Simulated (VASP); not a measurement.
A convergence study with VASP on TiC (rock salt): a few settings are varied, all else stays as given below, so the limit is that of these other settings.

```
CELL_PARAMETERS angstrom
      0.00000     2.16500     2.16500
      2.16500     0.00000     2.16500
      2.16500     2.16500     0.00000
ATOMIC_POSITIONS crystal
  Ti 0.00000 0.00000 0.00000
  C  0.50000 0.50000 0.50000
```

The numbers are results of PBE GGA, VASP's PBE PAW potentials (set 64) (plane waves; VASP), not measurements. The last row used: 700 eV cut-off, 22×22×22 Γ-centred mesh, second-order Methfessel-Paxton smearing of 0.40 eV, potentials Ti_sv C.

```csv
setting,E (eV/atom),pressure (GPa),irreducible k-points
"ISMEAR = -1, SIGMA = 0.01, 8×8×8 mesh",-9.3550,0.64,29
"ISMEAR = -1, SIGMA = 0.1, 8×8×8 mesh",-9.3553,0.62,29
"ISMEAR = 0, SIGMA = 0.01, 8×8×8 mesh",-9.3550,0.68,29
"ISMEAR = 0, SIGMA = 0.1, 8×8×8 mesh",-9.3552,0.61,29
"ISMEAR = 1, SIGMA = 0.01, 8×8×8 mesh",-9.3550,0.72,29
"ISMEAR = 1, SIGMA = 0.2, 8×8×8 mesh",-9.3554,0.60,29
"ISMEAR = 2, SIGMA = 0.05, 8×8×8 mesh",-9.3550,0.62,29
"ISMEAR = 2, SIGMA = 0.2, 8×8×8 mesh",-9.3553,0.60,29
"ISMEAR = -1, SIGMA = 0.01, 16×16×16 mesh",-9.3558,0.57,145
"ISMEAR = -1, SIGMA = 0.2, 16×16×16 mesh",-9.3551,0.74,145
"ISMEAR = 0, SIGMA = 0.01, 16×16×16 mesh",-9.3558,0.57,145
"ISMEAR = 0, SIGMA = 0.2, 16×16×16 mesh",-9.3561,0.60,145
"ISMEAR = 1, SIGMA = 0.01, 16×16×16 mesh",-9.3558,0.57,145
"ISMEAR = 1, SIGMA = 0.4, 16×16×16 mesh",-9.3564,0.56,145
"ISMEAR = 2, SIGMA = 0.05, 16×16×16 mesh",-9.3558,0.57,145
"ISMEAR = 2, SIGMA = 0.4, 16×16×16 mesh",-9.3563,0.58,145
"ISMEAR = -1, SIGMA = 0.05, 22×22×22 mesh",-9.3564,0.58,328
"ISMEAR = -1, SIGMA = 0.2, 22×22×22 mesh",-9.3552,0.74,328
"ISMEAR = 0, SIGMA = 0.05, 22×22×22 mesh",-9.3564,0.57,328
"ISMEAR = 0, SIGMA = 0.2, 22×22×22 mesh",-9.3564,0.59,328
"ISMEAR = 1, SIGMA = 0.05, 22×22×22 mesh",-9.3565,0.56,328
"ISMEAR = 1, SIGMA = 0.4, 22×22×22 mesh",-9.3565,0.56,328
"ISMEAR = 2, SIGMA = 0.1, 22×22×22 mesh",-9.3564,0.56,328
"ISMEAR = 2, SIGMA = 0.4, 22×22×22 mesh",-9.3564,0.58,328
```

 
With SIGMA = 0.01 on the 8×8×8 mesh, the pressure scatters from 0.64 to 0.72 GPa between smearing schemes. On the 16×16×16 mesh the same schemes agree at 0.57 GPa, so the scatter comes from the coarse mesh.

Left out are rungs that failed or repeat a setting and relaxations that didn't move; long series are thinned to 24 rows.

The compound is TiC in the rock salt structure. The cell was not relaxed at this level.
